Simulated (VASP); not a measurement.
All values below come from PBEsol GGA, VASP's PBE PAW potentials (set 64) (plane waves; VASP).

VASP ran on this input.

**INCAR**
```
SYSTEM=Mg3ZnTe4
PREC=Accurate; ENCUT=400; LREAL=.FALSE.
LASPH=.TRUE.; ICHARG=11
EDIFF=1E-7; NELM=100; ALGO=Normal
LMAXMIX=4
ISMEAR=0; SIGMA=0.05
GGA=PS
LWAVE=.FALSE.; LCHARG=.FALSE.; LORBIT=11
```

### POSCAR
```
Mg3ZnTe4
1
   -0.0000000000     3.1643937069     3.1643937069
    3.1643937069    -0.0000000000     3.1643937069
   12.7258116708    12.7258116708    -0.0682368431
Zn Te Mg
1 4 3
Direct
  0.9998710573   0.9998710573   0.0000967071
  0.2614608647   0.2614608647   0.0539043515
  0.2527421887   0.2527421887   0.3104433584
  0.2449653028   0.2449653028   0.5662760228
  0.2382423473   0.2382423473   0.8213182394
  0.0087832460   0.0087832460   0.2434125656
  0.0008537712   0.0008537712   0.4993596716
  0.9930812220   0.9930812220   0.7551890835
```

File KPOINTS:
```
k-points along high-symmetry lines
12
Line-mode
Reciprocal
  0.000000   0.000000   0.000000 ! GAMMA
  0.000000   0.000000  -0.500000 ! T

  0.000000   0.000000  -0.500000 ! T
 -0.328125   0.328125  -0.500000 ! H_2

 -0.343750   0.328125  -0.187500 ! H_0
  0.000000   0.500000   0.500000 ! L

  0.000000   0.500000   0.500000 ! L
  0.000000   0.000000   0.000000 ! GAMMA

  0.000000   0.000000   0.000000 ! GAMMA
 -0.335937   0.335938   0.000000 ! S_0

 -0.335938   0.328125  -0.343750 ! S_2
 -0.500000   0.000000  -1.000000 ! F

 -0.500000   0.000000  -1.000000 ! F
  0.000000   0.000000   0.000000 ! GAMMA
```

POTCAR, in this order: Zn Te Mg (PBE.64 set). Program: vasp_std. Read from the step before: CHGCAR.

The run wrote:

File OSZICAR:
```
       N       E                     dE             d eps       ncg     rms          rms(c)
DAV:   1     0.182110423036E+03    0.18211E+03   -0.13973E+04  4368   0.110E+03
DAV:   2    -0.780876953837E+01   -0.18992E+03   -0.18575E+03  5440   0.218E+02
DAV:   3    -0.225594527580E+02   -0.14751E+02   -0.14631E+02  5120   0.647E+01
DAV:   4    -0.228960736733E+02   -0.33662E+00   -0.33635E+00  5926   0.101E+01
DAV:   5    -0.229026428258E+02   -0.65692E-02   -0.65688E-02  5476   0.134E+00
DAV:   6    -0.229027715608E+02   -0.12874E-03   -0.12873E-03  5926   0.183E-01
DAV:   7    -0.229027760471E+02   -0.44862E-05   -0.44862E-05  5554   0.308E-02
DAV:   8    -0.229027762619E+02   -0.21479E-06   -0.21479E-06  5058   0.587E-03
DAV:   9    -0.229027762748E+02   -0.12948E-07   -0.12938E-07  4422   0.150E-03
   1 F= -.22902776E+02 E0= -.22902776E+02  d E =-.214871E-13
```

OUTCAR:
```
 val. band max:        2.2314782540   @ k =   0.0000   0.0000   0.0000

 cond. band min:       3.7501341358   @ k =   0.0000   0.0000   0.0000



 k-point     1 :       0.0000    0.0000    0.0000
  band No.  band energies     occupation
      1      -8.5749      2.00000
      2      -8.1543      2.00000
      3      -8.0717      2.00000
      4      -7.7667      2.00000
      5      -4.1425      2.00000
      6      -4.1425      2.00000
      7      -4.0383      2.00000
      8      -3.9780      2.00000
      9      -3.9780      2.00000
     10      -1.6379      2.00000
     11      -0.3491      2.00000
     12       0.0534      2.00000
     13       1.6425      2.00000
     14       1.6425      2.00000
     15       1.8356      2.00000
     16       1.8357      2.00000
     17       1.9355      2.00000
     18       1.9355      2.00000
     19       2.1513      2.00000
     20       2.2315      2.00000
     21       2.2315      2.00000
     22       3.7501      0.00000
     23       4.8674      0.00000
     24       5.4925      0.00000
     25       5.6566      0.00000
     26       7.1641      0.00000

 k-point     2 :       0.0000    0.0000   -0.0455
  band No.  band energies     occupation
      1      -8.5747      2.00000
      2      -8.1582      2.00000
      3      -8.0671      2.00000
      4      -7.7676      2.00000
      5      -4.1425      2.00000
      6      -4.1425      2.00000
      7      -4.0384      2.00000
      8      -3.9779      2.00000
      9      -3.9779      2.00000
     10      -1.6350      2.00000
     11      -0.3749      2.00000
     12       0.0820      2.00000
     13       1.6428      2.00000
     14       1.6429      2.00000
     15       1.8336      2.00000
     16       1.8336      2.00000
     17       1.9376      2.00000
     18       1.9376      2.00000
     19       2.1405      2.00000
     20       2.2310      2.00000
     21       2.2310      2.00000
     22       3.7556      0.00000
     23       4.8715      0.00000
...
```

The density is held fixed in this step, so its total energy and stress have no physical meaning. Unless said otherwise, spin-orbit coupling is left out, though it shifts the bands of the heavy elements here.

The structure was generated: Mg3ZnTe4 was put into an ordered model structure (R3m), which need not be its known phase. It was relaxed first.
